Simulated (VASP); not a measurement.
Method: r2SCAN meta-GGA, VASP's PBE PAW potentials (set 64) (plane waves; VASP).

VASP input:

**POSCAR**
```
MnAs
1.0
  1.7817776362  -3.0861289549   0.0000000000
  1.7817776362   3.0861289549   0.0000000000
  0.0000000000   0.0000000000   5.3797315170
Mn As
2 2
direct
  0.0000000000   0.0000000000   0.5000000000
  0.0000000000   0.0000000000   0.0000000000
  0.3333330000   0.6666670000   0.2500000000
  0.6666670000   0.3333330000   0.7500000000
```

### KPOINTS
```
Automatic mesh
0
gamma
9 9 5
```

### INCAR
```
# general
SYSTEM   =  MnAs
PREC     =  Accurate
ENCUT    =  400
LREAL    =  F
LASPH    =  T

# electronic loop
EDIFF    =  1E-6
NELM     =  100
ALGO     =  Normal
LMAXMIX  =  4
LMIXTAU  =  T

# smearing
ISMEAR   =  1
SIGMA    =  0.1

# functional
METAGGA  =  R2SCAN

# spin
ISPIN    =  2
MAGMOM   =  3.6 3.6 0.0 0.0

# ions
IBRION   =  2
NSW      =  60
ISIF     =  3
EDIFFG   =  -0.02

# output
LWAVE    =  F
LCHARG   =  F
LORBIT   =  10
```

POTCAR, in this order: Mn_pv As (PBE.64 set). Program: vasp_std.

The resulting files:

**OUTCAR**
```
 ion  position               nearest neighbor table
   1  0.000  0.000  0.500-   3 2.46   4 2.46   4 2.46   3 2.46   4 2.46   3 2.46   2 2.69   2 2.69
  LATTYP: Found a hexagonal cell.
 ALAT       =     3.5635548924
 C/A-ratio  =     1.5096530514
 Subroutine PRICEL returns:
 Original cell was already a primitive cell.
 Subroutine GETGRP returns: Found 24 space group operations
The static configuration has the point symmetry D_3d.
 The point group associated with its full space group is D_6h.
The dynamic configuration has the point symmetry D_3d.
The overall configuration has the point symmetry D_3d.
 Subroutine INISYM returns: Found 24 space group operations
 Subroutine IBZKPT returns following result:
 Found     36 irreducible k-points:

 Following reciprocal coordinates:
            Coordinates               Weight
  0.000000  0.000000  0.000000      1.000000
  0.111111 -0.000000  0.000000      6.000000
  0.222222  0.000000  0.000000      6.000000
  0.333333  0.000000  0.000000      6.000000
  0.444444  0.000000  0.000000      6.000000
  0.111111  0.111111  0.000000      6.000000
  0.222222  0.111111  0.000000     12.000000
  0.333333  0.111111  0.000000     12.000000
  0.444444  0.111111  0.000000      6.000000
  0.222222  0.222222  0.000000      6.000000
  0.333333  0.222222  0.000000     12.000000
  0.333333  0.333333  0.000000      2.000000
  0.000000  0.000000  0.200000      2.000000
  0.111111 -0.000000  0.200000     12.000000
  0.222222  0.000000  0.200000     12.000000
  0.333333  0.000000  0.200000     12.000000
  0.444444  0.000000  0.200000     12.000000
  0.111111  0.111111  0.200000     12.000000
  0.222222  0.111111  0.200000     24.000000
  0.333333  0.111111  0.200000     24.000000
  0.444444  0.111111  0.200000     12.000000
  0.222222  0.222222  0.200000     12.000000
...
```

File OSZICAR:
```
...
DAV:   8    -0.598400795078E+02    0.13737E-01   -0.16336E+00  4154   0.110E+01    0.109E+01
DAV:   9    -0.604855319975E+02   -0.64545E+00   -0.24416E-01  4088   0.502E+00    0.564E+00
DAV:  10    -0.607760607997E+02   -0.29053E+00   -0.28476E-01  4118   0.499E+00    0.136E+00
DAV:  11    -0.608188365678E+02   -0.42776E-01   -0.66207E-02  3826   0.246E+00    0.658E-01
DAV:  12    -0.608207685098E+02   -0.19319E-02   -0.15402E-02  4124   0.127E+00    0.836E-01
DAV:  13    -0.608225785944E+02   -0.18101E-02   -0.24111E-03  3896   0.375E-01    0.740E-01
DAV:  14    -0.608275538772E+02   -0.49753E-02   -0.29792E-03  4064   0.555E-01    0.207E-01
DAV:  15    -0.608282063113E+02   -0.65243E-03   -0.10308E-03  4374   0.222E-01    0.644E-02
DAV:  16    -0.608281906771E+02    0.15634E-04   -0.83069E-05  3880   0.700E-02    0.237E-02
DAV:  17    -0.608281827763E+02    0.79008E-05   -0.27035E-05  4290   0.441E-02    0.191E-02
DAV:  18    -0.608281978715E+02   -0.15095E-04   -0.60992E-06  3628   0.211E-02    0.160E-02
DAV:  19    -0.608282028009E+02   -0.49294E-05   -0.31635E-06  3306   0.175E-02    0.877E-03
DAV:  20    -0.608282062000E+02   -0.33991E-05   -0.94938E-07  1946   0.741E-03    0.811E-03
DAV:  21    -0.608282114106E+02   -0.52105E-05   -0.44096E-07  1912   0.565E-03    0.419E-03
DAV:  22    -0.608282127620E+02   -0.13514E-05   -0.14466E-07  1908   0.237E-03    0.218E-03
DAV:  23    -0.608282136966E+02   -0.93460E-06   -0.30382E-08  1902   0.122E-03
   2 F= -.60828214E+02 E0= -.60827992E+02  d E =-.395878E+00  mag=     7.3933
       N       E                     dE             d eps       ncg     rms          rms(c)
DAV:   1    -0.612683989944E+02   -0.44019E+00   -0.59212E+00  3918   0.296E+01    0.634E+00
DAV:   2    -0.609620538046E+02    0.30635E+00   -0.25037E+00  3942   0.201E+01    0.636E+00
DAV:   3    -0.608505670609E+02    0.11149E+00   -0.27861E-01  3944   0.710E+00    0.109E+00
DAV:   4    -0.608436248583E+02    0.69422E-02   -0.38162E-02  4266   0.120E+00    0.620E-01
DAV:   5    -0.608396965726E+02    0.39283E-02   -0.15064E-02  3954   0.119E+00    0.283E-01
DAV:   6    -0.608395877502E+02    0.10882E-03   -0.10626E-03  4014   0.303E-01    0.132E-01
DAV:   7    -0.608395565714E+02    0.31179E-04   -0.13253E-04  3976   0.101E-01    0.335E-02
DAV:   8    -0.608395534927E+02    0.30786E-05   -0.26938E-05  3872   0.368E-02    0.159E-02
DAV:   9    -0.608395526634E+02    0.82931E-06   -0.37588E-06  3676   0.152E-02
   3 F= -.60839553E+02 E0= -.60839812E+02  d E =-.407217E+00  mag=     7.3018
       N       E                     dE             d eps       ncg     rms          rms(c)
DAV:   1    -0.608454551419E+02   -0.59016E-02   -0.79492E-02  3888   0.348E+00    0.751E-01
DAV:   2    -0.608417126456E+02    0.37425E-02   -0.36738E-02  3978   0.250E+00    0.815E-01
DAV:   3    -0.608396982222E+02    0.20144E-02   -0.38568E-03  3968   0.829E-01    0.115E-01
DAV:   4    -0.608395772288E+02    0.12099E-03   -0.55680E-04  4400   0.188E-01    0.716E-02
DAV:   5    -0.608395111777E+02    0.66051E-04   -0.24202E-04  3934   0.128E-01    0.260E-02
DAV:   6    -0.608395214061E+02   -0.10228E-04   -0.91460E-06  3854   0.211E-02    0.130E-02
DAV:   7    -0.608395226695E+02   -0.12634E-05   -0.29050E-06  3634   0.139E-02    0.475E-03
DAV:   8    -0.608395281626E+02   -0.54931E-05   -0.28013E-07  1936   0.413E-03    0.145E-03
DAV:   9    -0.608395285854E+02   -0.42273E-06   -0.59033E-08  1912   0.187E-03
   4 F= -.60839529E+02 E0= -.60839788E+02  d E =-.407193E+00  mag=     7.3100
       N       E                     dE             d eps       ncg     rms          rms(c)
DAV:   1    -0.608425666983E+02   -0.30385E-02   -0.57022E-02  3890   0.234E+00    0.482E-01
DAV:   2    -0.608407000854E+02    0.18666E-02   -0.15784E-02  3932   0.162E+00    0.503E-01
DAV:   3    -0.608400199590E+02    0.68013E-03   -0.18038E-03  3928   0.578E-01    0.119E-01
DAV:   4    -0.608398898812E+02    0.13008E-03   -0.33095E-04  4404   0.151E-01    0.660E-02
DAV:   5    -0.608398148186E+02    0.75063E-04   -0.13592E-04  4288   0.106E-01    0.198E-02
DAV:   6    -0.608398263390E+02   -0.11520E-04   -0.77535E-06  3758   0.217E-02    0.129E-02
DAV:   7    -0.608398331514E+02   -0.68124E-05   -0.15174E-06  2494   0.848E-03    0.504E-03
DAV:   8    -0.608398333289E+02   -0.17758E-06   -0.22423E-07  1900   0.403E-03
   5 F= -.60839833E+02 E0= -.60840093E+02  d E =-.304744E-03  mag=     7.3067
       N       E                     dE             d eps       ncg     rms          rms(c)
DAV:   1    -0.608401434748E+02   -0.31032E-03   -0.57329E-03  3890   0.742E-01    0.153E-01
DAV:   2    -0.608399584478E+02    0.18503E-03   -0.15945E-03  3938   0.517E-01    0.160E-01
DAV:   3    -0.608399068219E+02    0.51626E-04   -0.18145E-04  3928   0.183E-01    0.374E-02
DAV:   4    -0.608398826517E+02    0.24170E-04   -0.33459E-05  4396   0.482E-02    0.209E-02
DAV:   5    -0.608398693898E+02    0.13262E-04   -0.13669E-05  4268   0.334E-02    0.632E-03
DAV:   6    -0.608398729190E+02   -0.35292E-05   -0.72873E-07  2012   0.688E-03    0.405E-03
DAV:   7    -0.608398751973E+02   -0.22783E-05   -0.20456E-07  1902   0.325E-03    0.154E-03
DAV:   8    -0.608398749566E+02    0.24071E-06   -0.38542E-08  1898   0.159E-03
   6 F= -.60839875E+02 E0= -.60840135E+02  d E =-.346371E-03  mag=     7.3056
       N       E                     dE             d eps       ncg     rms          rms(c)
DAV:   1    -0.608409723019E+02   -0.10971E-02   -0.22959E-02  3890   0.149E+00    0.306E-01
DAV:   2    -0.608402231860E+02    0.74912E-03   -0.63656E-03  3924   0.103E+00    0.320E-01
DAV:   3    -0.608399663794E+02    0.25681E-03   -0.72432E-04  3928   0.366E-01    0.751E-02
DAV:   4    -0.608399025266E+02    0.63853E-04   -0.13351E-04  4396   0.964E-02    0.418E-02
DAV:   5    -0.608398664372E+02    0.36089E-04   -0.54691E-05  4264   0.669E-02    0.126E-02
DAV:   6    -0.608398735048E+02   -0.70676E-05   -0.30847E-06  3266   0.138E-02    0.817E-03
DAV:   7    -0.608398778992E+02   -0.43945E-05   -0.62813E-07  1950   0.600E-03    0.329E-03
DAV:   8    -0.608398780277E+02   -0.12848E-06   -0.11586E-07  1904   0.300E-03
   7 F= -.60839878E+02 E0= -.60840137E+02  d E =-.349442E-03  mag=     7.3034
       N       E                     dE             d eps       ncg     rms          rms(c)
DAV:   1    -0.608403346402E+02   -0.45674E-03   -0.89671E-03  3890   0.929E-01    0.192E-01
DAV:   2    -0.608400355853E+02    0.29905E-03   -0.24957E-03  3916   0.648E-01    0.201E-01
DAV:   3    -0.608398839891E+02    0.15160E-03   -0.28297E-04  3916   0.228E-01    0.468E-02
DAV:   4    -0.608398921487E+02   -0.81596E-05   -0.52164E-05  4394   0.606E-02    0.262E-02
DAV:   5    -0.608398953591E+02   -0.32104E-05   -0.21415E-05  4266   0.419E-02    0.775E-03
DAV:   6    -0.608398915884E+02    0.37707E-05   -0.11840E-06  2346   0.863E-03    0.507E-03
DAV:   7    -0.608398891404E+02    0.24479E-05   -0.27897E-07  1912   0.388E-03    0.202E-03
DAV:   8    -0.608398890184E+02    0.12209E-06   -0.50534E-08  1902   0.193E-03
   8 F= -.60839889E+02 E0= -.60840149E+02  d E =-.360433E-03  mag=     7.3048
       N       E                     dE             d eps       ncg     rms          rms(c)
DAV:   1    -0.608415245064E+02   -0.16354E-02   -0.31185E-02  3920   0.186E+00    0.391E-01
DAV:   2    -0.608404899679E+02    0.10345E-02   -0.85996E-03  3948   0.123E+00    0.396E-01
DAV:   3    -0.608400125853E+02    0.47738E-03   -0.85365E-04  3968   0.388E-01    0.799E-02
DAV:   4    -0.608399558463E+02    0.56739E-04   -0.21950E-04  4304   0.101E-01    0.482E-02
DAV:   5    -0.608399073853E+02    0.48461E-04   -0.81976E-05  4014   0.945E-02    0.181E-02
DAV:   6    -0.608399193596E+02   -0.11974E-04   -0.51734E-06  3446   0.172E-02    0.103E-02
DAV:   7    -0.608399235202E+02   -0.41605E-05   -0.92065E-07  2006   0.777E-03    0.359E-03
DAV:   8    -0.608399268431E+02   -0.33230E-05   -0.21350E-07  1902   0.364E-03    0.135E-03
DAV:   9    -0.608399277798E+02   -0.93673E-06   -0.63906E-08  1892   0.222E-03
   9 F= -.60839928E+02 E0= -.60840187E+02  d E =-.387615E-04  mag=     7.3095
```

**OUTCAR**
```
------------------------ aborting loop because EDIFF is reached ----------------------------------------
  FORCE on cell =-STRESS in cart. coord.  units (eV):
  Direction    XX          YY          ZZ          XY          YZ          ZX
  --------------------------------------------------------------------------------------
  Total        0.0000419      0.0000419     -0.0036159      0.0000000      0.0000000      0.0000000
  in kB        0.0009693      0.0009693     -0.0836176      0.0000000      0.0000000      0.0000000
  external PRESSURE =      -0.0272263 kB  Pullay stress =       0.0000000 kB
  volume of cell :       69.28
      direct lattice vectors                 reciprocal lattice vectors
     1.875918912 -3.249186358 -0.000000000     0.266536041 -0.153884679  0.000000000
     1.875918912  3.249186358  0.000000000     0.266536041  0.153884679  0.000000000
    -0.000000000 -0.000000000  5.683369432    -0.000000000 -0.000000000  0.175951962
 POSITION                                       TOTAL-FORCE (eV/Angst)
 -----------------------------------------------------------------------------------
     -0.00000     -0.00000      2.84168         0.000000      0.000000      0.000000
      0.00000      0.00000      0.00000         0.000000      0.000000      0.000000
      1.87592      1.08306      1.42084        -0.000000     -0.000000      0.000000
      1.87592     -1.08306      4.26253         0.000000      0.000000     -0.000000
 -----------------------------------------------------------------------------------
    total drift:                               -0.000000     -0.000000      0.000000
  FREE ENERGIE OF THE ION-ELECTRON SYSTEM (eV)
  ---------------------------------------------------
  free  energy   TOTEN  =       -60.8399277798 eV

  energy  without entropy=      -60.8407040016  energy(sigma->0) =      -60.84018652

 total charge

# of ion       s       p       d       tot
------------------------------------------
    1        0.298   6.246   4.970  11.514
    2        0.298   6.246   4.970  11.514
    3        1.235   1.576   0.042   2.854
    4        1.235   1.576   0.042   2.854
--------------------------------------------------
tot          3.067  15.645  10.024  28.736

 magnetization (x)

# of ion       s       p       d       tot
------------------------------------------
    1        0.042   0.035   3.686   3.762
    2        0.042   0.035   3.686   3.762
    3        0.019  -0.196   0.009  -0.168
    4        0.019  -0.196   0.009  -0.168
--------------------------------------------------
tot          0.123  -0.323   7.389   7.189

 reached required accuracy - stopping structural energy minimisation
```
(Selected blocks of OUTCAR.)

**CONTCAR**
```
MnAs
   1.00000000000000
     1.8759189119267505   -3.2491863583019618   -0.0000000000000000
     1.8759189119267505    3.2491863583019618    0.0000000000000000
    -0.0000000000000000   -0.0000000000000000    5.6833694321290071
  Mn              As
     2     2
Direct
     0.0000000000000000    0.0000000000000000    0.5000000000000000
     0.0000000000000000    0.0000000000000000    0.0000000000000000
     0.3333330000000032    0.6666669999999968    0.2500000000000000
     0.6666669999999968    0.3333330000000032    0.7500000000000000
```

Energy and stress use the plane-wave basis of the starting cell. The moments were started parallel, and other spin orders were not tried in this run.

The compound is MnAs in the NiAs type structure. This run relaxes it. Symmetry was kept, so distortions that lower it aren't found. The start is the result of an earlier pass.
